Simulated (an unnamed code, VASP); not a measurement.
# Al62NO92 (amorphous Al2O3) in two plane-wave programs, part 2 of 2

Wanted: the spread between two codes on one cell, functional and k mesh. Of the first pair: The structure shown is the start of the unnamed-code relaxation below; VASP solves that cell, so the two are compared at the walk's first step.

VASP 6.6.1 and the unnamed code.

So far. Step 3 (VASP: single point, PBE, start cell, pair 1): The run ends at a pressure of -1.75 GPa, with forces up to 1.4 eV/Å.

### Step 4. Side by side

Known differences besides the potentials themselves: VASP starts from the moments at which the unnamed code ended; the cutoff is 420 eV in the unnamed code and 520 eV in VASP (PREC = Accurate, projectors in real space). Total energies have different zeros and are not compared.

Forces on 10 of the 155 atoms, those with the largest forces and the largest differences (eV/Å; atoms numbered as in POSCAR):

```tsv
atom	unnamed code x, y, z	VASP x, y, z
Al1	0.011, -0.003, -0.001	0.035, -0.022, 0.025
Al6	-0.002, -0.008, -0.018	-0.023, 0.020, -0.037
Al9	0.803, -0.589, 1.007	0.801, -0.569, 0.996
Al18	-0.033, 0.018, -0.012	-0.055, 0.018, 0.021
Al29	-0.802, 0.433, -0.164	-0.784, 0.416, -0.163
Al61	0.254, -0.203, -0.711	0.245, -0.226, -0.698
O89	-0.173, 0.206, -0.143	-0.167, 0.205, -0.146
O112	0.011, 0.390, -0.492	0.009, 0.402, -0.508
O113	0.002, -0.223, 0.263	-0.005, -0.237, 0.265
N155	-0.268, -0.382, 0.404	-0.274, -0.383, 0.403
```

The forces differ by 10 meV/Å r.m.s., which is 10.1 % of the r.m.s. force of 0.103 eV/Å (both taken over all components). Moments aren't recorded for both runs of this pair, so they may hold unlike magnetic states.

### Step 5. The unnamed code: relaxation, PBE

This run makes the geometry at which the two programs are then compared.

The structure compared here is the end of the unnamed-code relaxation.

This is the run of step 2 again, met here at its other cell.

### Step 6. VASP: single point, PBE, relaxed atoms in a fixed cell, pair 2

The same cell, functional, mesh and smearing now go to VASP, with its own data sets.

Input file INCAR:

```
SYSTEM = Al62NO92
PREC = Accurate
ENCUT = 520
EDIFF = 1E-06
NELM = 200
ISMEAR = -1
SIGMA = 0.025
LREAL = Auto
ALGO = Normal
GGA = PE
NBANDS = 480
ISPIN = 2
MAGMOM = 0 0 -0 -0 -0 -0 0 -0 -0 -0 0 0 -0 0 -0 -0 -0 0 0 0 0 0 0 0 0 0 -0 0 -0 -0 0 0 0 0 0 -0 0 0 -0 0 -0 -0 -0 -0 -0 0 -0 0 -0 0 0 0 -0 0 0 0 -0 0 -0 -0 -0 0 0 0.02 0 0 -0 0 -0 0 0 0 0 -0 -0 0 0 -0 0 0 -0 0 -0 0 0 -0 -0 0 0.08 0 0 -0 -0 0 -0 0 0 0 0 0 0 0 0 0 -0 0 0 0 0 0 0.01 0.02 -0 0 0 0 0 0 -0 0 -0 -0 0 0 0 -0 0 0 -0 0 0 0 0.01 0 0 0 0 0 0 0 0 0 0 -0 0 0.01 0 -0 0 0 -0 0 0 0 0.53
LORBIT = 11
LWAVE = .FALSE.
LCHARG = .FALSE.
ISIF = 2
LASPH = .TRUE.
GGA_COMPAT = .FALSE.
```

Input file POSCAR:

```
Al62NO92
1.0
   12.4819000000      0.0000000000      0.0000000000
    0.0000000000     12.4819000000      0.0000000000
    0.0000000000      0.0000000000     12.4819000000
Al O N
62 92 1
Direct
    0.3061600000      0.6720200000      0.0166700000
    0.8551700000      0.9288800000      0.4655500000
[... 5 atom lines left out ...]
    0.0575300000      0.5813100000      0.4872100000
    0.2637900000      0.2444200000      0.4237400000
    0.8252300000      0.2258800000      0.2335200000
[... 2 atom lines left out ...]
    0.1894600000      0.0622200000      0.1851700000
    0.2037500000      0.2204400000      0.9777200000
    0.4500600000      0.4341600000      0.4982800000
    0.0769400000      0.3166400000      0.5652000000
[... 7 atom lines left out ...]
    0.4028400000      0.6590500000      0.2427200000
[... 1 atom line left out ...]
    0.2729800000      0.0053700000      0.3947800000
[... 1 atom line left out ...]
    0.4676300000      0.1956800000      0.4810800000
    0.0830900000      0.4251800000      0.2847200000
    0.2384600000      0.1096600000      0.6199400000
[... 1 atom line left out ...]
    0.8583800000      0.4757700000      0.3707100000
[... 4 atom lines left out ...]
    0.4939700000      0.4222500000      0.1692800000
[... 1 atom line left out ...]
    0.0209500000      0.1271200000      0.3879400000
    0.1478100000      0.4805900000      0.0190400000
[... 2 atom lines left out ...]
    0.8419400000      0.2693700000      0.4842800000
[... 2 atom lines left out ...]
    0.2931000000      0.6663800000      0.4821700000
[... 4 atom lines left out ...]
    0.1872800000      0.6421000000      0.2574200000
[... 9 atom lines left out ...]
    0.2431100000      0.3232000000      0.1832700000
[... 1 atom line left out ...]
    0.0536600000      0.5759500000      0.0578400000
    0.1174600000      0.5515700000      0.3417700000
[... 7 atom lines left out ...]
    0.3831500000      0.5617300000      0.5141200000
    0.2918700000      0.6341200000      0.1537400000
[... 11 atom lines left out ...]
    0.0687500000      0.9760100000      0.2080500000
[... 3 atom lines left out ...]
    0.1585900000      0.1130100000      0.3445300000
[... 6 atom lines left out ...]
    0.9448700000      0.3980800000      0.2915200000
[... 2 atom lines left out ...]
    0.9313600000      0.1323800000      0.2655900000
[... 1 atom line left out ...]
    0.0757200000      0.4505500000      0.5345900000
[... 1 atom line left out ...]
    0.1821100000      0.3546100000      0.9663500000
[... 1 atom line left out ...]
    0.4961500000      0.5505200000      0.2559700000
[... 1 atom line left out ...]
    0.9712100000      0.0236100000      0.4751500000
[... 3 atom lines left out ...]
    0.3888300000      0.3203800000      0.4479000000
    0.1542900000      0.4326700000      0.1587900000
    0.1935300000      0.2339600000      0.5472900000
[... 1 atom line left out ...]
    0.9844000000      0.2435000000      0.4708400000
[... 5 atom lines left out ...]
    0.3507700000      0.1291300000      0.4340900000
[... 1 atom line left out ...]
    0.9205000000      0.5924100000      0.4231300000
[... 2 atom lines left out ...]
    0.1561700000      0.6863200000      0.5086900000
[... 1 atom line left out ...]
    0.3036500000      0.9983300000      0.2431800000
[... 4 atom lines left out ...]
    0.1996700000      0.1977500000      0.1260200000
[... 2 atom lines left out ...]
    0.2410900000      0.9906800000      0.5386800000
[... 9 atom lines left out ...]
    0.3734900000      0.3598400000      0.1717800000
[... 1 atom line left out ...]
    0.3033300000      0.6746500000      0.3419900000
[... 6 atom lines left out ...]
    0.1871900000      0.3205800000      0.3255000000
```

Input file KPOINTS:

```
Automatic mesh
0
Gamma
1 1 1
0 0 0
```

PAW data sets: Al, O and N (PBE family, release 64).

Command:

```sh
$ export OMP_NUM_THREADS=3
$ mpirun -np 1 vasp_gam
```

Numbers of over 12 decimals in the logs are rounded to 6 here.

Log:

```text
[... set-up lines as in an earlier step ...]
 entering main loop
       N       E                     dE             d eps       ncg     rms          rms(c)
DAV:   1     0.635512417923E+04    0.63551E+04   -0.42558E+05  1960   0.150E+03
DAV:   2    -0.691565880804E+03   -0.70467E+04   -0.67985E+04  2376   0.355E+02
DAV:   3    -0.129613804023E+04   -0.60457E+03   -0.59993E+03  2264   0.110E+02
DAV:   4    -0.130826532510E+04   -0.12127E+02   -0.12074E+02  2272   0.170E+01
[...]
DAV:  17    -0.113608996124E+04    0.11046E-05   -0.54899E-05  2312   0.205E-02    0.136E-02
DAV:  18    -0.113608996013E+04    0.11089E-05   -0.41369E-05  2264   0.137E-02    0.742E-03
DAV:  19    -0.113608995975E+04    0.38572E-06   -0.48746E-06  2072   0.473E-03
   1 F= -.11360900E+04 E0= -.11360900E+04  d E =-.117684E-07  mag=     1.0000
```

From OUTCAR (step 6):

```text
  Total      -31.4319442    -23.3065983    -14.4643772      0.6010814     -9.3063749    -11.0230778
[...]
15        0.343   0.428   0.000   0.771
   16        0.331   0.407   0.000   0.737
   17        0.343   0.420   0.000   0.762
   18        0.342   0.417   0.000   0.758
   19        0.317   0.387   0.000   0.704
   20        0.304   0.363   0.000   0.667
   21        0.337   0.407   0.000   0.744
   22        0.345   0.434   0.000   0.779
   23        0.342   0.416   0.000   0.758
   24        0.344   0.429   0.000   0.774
   25        0.330   0.399   0.000   0.729
   26        0.302   0.379   0.000   0.682
   27        0.347   0.436   0.000   0.783
   28        0.341   0.424   0.000   0.765
[...]
--------------------------------------------------
tot        164.365 360.228   0.000 524.593

 magnetization (x)
# of ion       s       p       d       tot
------------------------------------------
    1       -0.000   0.000   0.000   0.000
    2        0.000   0.000   0.000   0.000
    3       -0.000  -0.000   0.000  -0.000
    4       -0.000  -0.000   0.000  -0.000
    5       -0.000  -0.000   0.000  -0.000
    6       -0.000  -0.000   0.000  -0.000
    7       -0.000   0.000   0.000   0.000
    8       -0.000  -0.000   0.000  -0.000
    9       -0.003  -0.003   0.000  -0.007
   10       -0.000  -0.000   0.000  -0.000
   11        0.000   0.000   0.000   0.000
   12       -0.000   0.000   0.000   0.000
   13       -0.000  -0.000   0.000  -0.000
[...]
--------------------------------------------------
tot          0.014   0.667   0.000   0.682

[... 1 part as in an earlier step ...]

[... 1 further part left out ...]
[key lines of the parts left out:]
E-fermi :   3.4209
```

The run ends at a pressure of -1.90 GPa, with forces up to 0.082 eV/Å.

### Step 7. Differences

What differs besides the data sets and the points named for the pairs above, as far as they apply: site moments are counted in spheres of each program's own size. Total energies have different zeros and are not compared.

The two programs side by side:

```tsv
quantity	unnamed code	VASP	difference
gap on the k mesh (eV)	0.922	0.925	-0.004
total moment (μB)	1.00	1.00	0.00
moment on N155 (μB)	0.53	0.52	+0.01
moment on O89 (μB)	0.08	0.08	0.00
```

The largest component of a force difference here is 36 meV/Å. A gap on the mesh is an upper bound, since the band edges may lie between its points.

### Step 8. Summary of results

```json
{"r.m.s. force difference (single point, PBE, start cell, pair 1)": "10 meV/Å", "difference in gap on the k mesh (single point, PBE, relaxed atoms in a fixed cell, pair 2)": "-0.0039 eV", "r.m.s. force difference (single point, PBE, relaxed atoms in a fixed cell, pair 2)": "11 meV/Å"}
```

In words: The r.m.s. force difference is 11 meV/Å (single point, PBE, relaxed atoms in a fixed cell, pair 2), within the 12 meV/Å picked in this series as the mark of a large difference. How closely two codes agree says nothing of how well the functional describes the real material.

[Lines on the potential files, build, host, timing and source positions are cut from VASP's logs without a mark.]

[Logs are printed without paths, hosts, clocks, repeated set-up lines and the standing remarks that a program may print on its own settings, such as how far it seeks lower states.]

[Hosts, paths, dates, database ids (printed as entryN), source tags and the programs' standing remarks are cut or masked in the printed files.]

[VASP runs that did not converge can be left out without a line of their own.]
